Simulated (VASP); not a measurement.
Input:

```
Al16Cl
1.0
    5.70744     0.00000     0.00000
    2.85372     4.94278     0.00000
    0.00000     0.00000    20.94095
Al Cl
16 1
Direct
  0.00000   0.00000   0.33310
  0.50000   0.00000   0.33310
  0.00000   0.50000   0.33310
  0.50000   0.50000   0.33310
  0.16667   0.16667   0.44437
  0.66667   0.16667   0.44437
  0.16667   0.66667   0.44437
  0.66667   0.66667   0.44437
  0.83333   0.33333   0.55563
  0.33333   0.33333   0.55563
  0.83333   0.83333   0.55563
  0.33333   0.83333   0.55563
  0.00000   0.00000   0.66690
  0.50000   0.00000   0.66690
  0.00000   0.50000   0.66690
  0.50000   0.50000   0.66690
  0.25000   0.00000   0.74649
```

Level of theory: PBE GGA, VASP's PBE PAW potentials (set 64) (plane waves; VASP). Settings: PREC = Normal, EDIFF = 1E-5, 400 eV cut-off, 5×5×1 Γ-centred mesh, first-order Methfessel-Paxton smearing of 0.10 eV, potentials Al Cl.

### Question
The ions are relaxed. Give the cell that the relaxation ends in.

### Answer

```
Al16Cl
1.0
    5.70744     0.00000     0.00000
    2.85372     4.94278     0.00000
    0.00000     0.00000    20.94095
Al Cl
16 1
Direct
  0.00136   0.99933   0.32636
  0.49931   0.99933   0.32636
  0.00060   0.49880   0.32882
  0.49965   0.50070   0.32867
  0.16715   0.16571   0.43901
  0.66587   0.16826   0.44026
  0.16593   0.66978   0.44235
  0.66429   0.66978   0.44235
  0.83730   0.32461   0.55359
  0.33809   0.32461   0.55359
  0.83363   0.83274   0.55365
  0.33332   0.83337   0.55865
  0.99831   0.99868   0.67642
  0.50301   0.99868   0.67642
  0.99266   0.51468   0.66247
  0.50780   0.48440   0.66504
  0.24172   0.01656   0.77249
```

### Question
How much energy does the relaxation gain?

### Answer
The energy (σ→0) changes by -47.8 meV/atom, in 16 ionic steps.

```json
[
 {"step": "1", "E(σ→0) (eV)": "-59.9784", "max force (eV/Å)": "3.553", "pressure (GPa)": "0.37", "volume (Å³)": "590.76"},
 {"step": "2", "E(σ→0) (eV)": "-60.5243", "max force (eV/Å)": "0.822", "pressure (GPa)": "-0.20", "volume (Å³)": "590.76"},
 {"step": "3", "E(σ→0) (eV)": "-60.5388", "max force (eV/Å)": "0.578", "pressure (GPa)": "-0.27", "volume (Å³)": "590.76"},
 {"step": "4", "E(σ→0) (eV)": "-60.5390", "max force (eV/Å)": "0.545", "pressure (GPa)": "-0.26", "volume (Å³)": "590.76"},
 {"step": "5", "E(σ→0) (eV)": "-60.5918", "max force (eV/Å)": "0.437", "pressure (GPa)": "-0.36", "volume (Å³)": "590.76"},
 {"step": "6", "E(σ→0) (eV)": "-60.6691", "max force (eV/Å)": "0.326", "pressure (GPa)": "-0.58", "volume (Å³)": "590.76"},
 {"step": "7", "E(σ→0) (eV)": "-60.6714", "max force (eV/Å)": "0.437", "pressure (GPa)": "-0.60", "volume (Å³)": "590.76"},
 {"step": "8", "E(σ→0) (eV)": "-60.7179", "max force (eV/Å)": "0.279", "pressure (GPa)": "-0.70", "volume (Å³)": "590.76"},
 {"step": "9", "E(σ→0) (eV)": "-60.7453", "max force (eV/Å)": "0.230", "pressure (GPa)": "-0.84", "volume (Å³)": "590.76"},
 {"step": "10", "E(σ→0) (eV)": "-60.7709", "max force (eV/Å)": "0.124", "pressure (GPa)": "-0.97", "volume (Å³)": "590.76"},
 {"step": "11", "E(σ→0) (eV)": "-60.7767", "max force (eV/Å)": "0.113", "pressure (GPa)": "-1.05", "volume (Å³)": "590.76"},
 {"step": "12", "E(σ→0) (eV)": "-60.7845", "max force (eV/Å)": "0.089", "pressure (GPa)": "-1.12", "volume (Å³)": "590.76"},
 {"step": "13", "E(σ→0) (eV)": "-60.7860", "max force (eV/Å)": "0.081", "pressure (GPa)": "-1.17", "volume (Å³)": "590.76"},
 {"step": "14", "E(σ→0) (eV)": "-60.7893", "max force (eV/Å)": "0.040", "pressure (GPa)": "-1.18", "volume (Å³)": "590.76"},
 {"step": "15", "E(σ→0) (eV)": "-60.7896", "max force (eV/Å)": "0.051", "pressure (GPa)": "-1.18", "volume (Å³)": "590.76"},
 {"step": "16", "E(σ→0) (eV)": "-60.7904", "max force (eV/Å)": "0.018", "pressure (GPa)": "-1.20", "volume (Å³)": "590.76"}
]
```

The cell is a thin slab with vacuum, built from Al (fcc): (111) face, Cl adsorbed.
